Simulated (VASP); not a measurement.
LaAs in VASP 6.6.1, single-point calculation

INCAR

```
ISMEAR = 0
ENCUT = 520
GGA = PE
NBANDS = 15
PREC = Accurate
NSW = 0
ISIF = 2
SIGMA = 1
LASPH = .TRUE.
IBRION = -1
LREAL = .FALSE.
EDIFF = 1E-7
NELM = 94
LWAVE = .FALSE.
LCHARG = .FALSE.
```

KPOINTS

```
KPOINTS created by Atomic Simulation Environment
0
Gamma
6 6 6
0 0 0
```

POSCAR

```
La As
 1.0000000000000000
    -0.0000000000000000    3.4001315533467720    3.4001315533467720
     3.4001315533467720    0.0000000000000000    3.4001315533467720
     3.4001315533467720    3.4001315533467720    0.0000000000000000
 La  As
   1   1
Cartesian
  0.0000000000000000  0.0000000000000000 -0.0000000000000000
  1.7000657766733860  1.7000657766733860  1.7000657766733860
```

The recommended PBE PAW datasets give the neutral cell 16 valence electrons.

Command

```
mpirun -np 1 vasp_std
```

Task: Predict the outcome of this run.

Result: It converged. Results: gap between bands v and c on the k mesh 1.50 eV; least direct gap on the k mesh 1.50 eV; pressure 0.4 GPa. Band v is the last that the valence electrons fill when counted band by band, and c is the next.

OSZICAR

```
N       E                     dE             d eps       ncg     rms          rms(c)
DAV:   1     0.139683791265E+03    0.13968E+03   -0.56277E+03   480   0.126E+03
DAV:   2     0.470125966810E+01   -0.13498E+03   -0.12585E+03   631   0.189E+02
DAV:   3    -0.115636311353E+02   -0.16265E+02   -0.15738E+02   647   0.108E+02
DAV:   4    -0.124195510689E+02   -0.85592E+00   -0.85087E+00   896   0.184E+01
DAV:   5    -0.124374283425E+02   -0.17877E-01   -0.17802E-01   635   0.284E+00    0.379E+00
DAV:   6    -0.118594245470E+02    0.57800E+00   -0.16281E+00   731   0.486E+00    0.209E+00
DAV:   7    -0.118063463650E+02    0.53078E-01   -0.24944E-01   896   0.383E+00    0.117E+00
DAV:   8    -0.118145338273E+02   -0.81875E-02   -0.29852E-02   714   0.117E+00    0.569E-01
DAV:   9    -0.118192544444E+02   -0.47206E-02   -0.99953E-03   762   0.914E-01    0.144E-01
DAV:  10    -0.118196100046E+02   -0.35556E-03   -0.10918E-03   871   0.267E-01    0.653E-02
DAV:  11    -0.118197234888E+02   -0.11348E-03   -0.46877E-04   832   0.166E-01    0.165E-02
DAV:  12    -0.118197214061E+02    0.20827E-05   -0.33546E-05   706   0.370E-02    0.821E-03
DAV:  13    -0.118197234655E+02   -0.20594E-05   -0.79781E-06   784   0.160E-02    0.259E-03
DAV:  14    -0.118197239006E+02   -0.43509E-06   -0.21133E-06   671   0.627E-03    0.864E-04
DAV:  15    -0.118197240451E+02   -0.14448E-06   -0.16397E-06   584   0.322E-03    0.293E-04
DAV:  16    -0.118197241128E+02   -0.67709E-07   -0.74981E-07   422   0.202E-03
   1 F= -.11819724E+02 E0= -.11610831E+02  d E =-.417787E+00
```

These settings aren't sound, so the numbers aren't properties of the crystal.

The fault: smearing far too wide.

On sound settings PBE gives a gap of 1.46 eV on its mesh and a pressure of 0.1 GPa for the intended cell. This run's energy (σ→0) differs from it by 59 meV an atom.

The VASP run behind this (2 atoms in its input) took 37 s of wall time on one MPI rank of Intel Xeon Platinum 8488C. The host was shared with other jobs, which can slow a run.
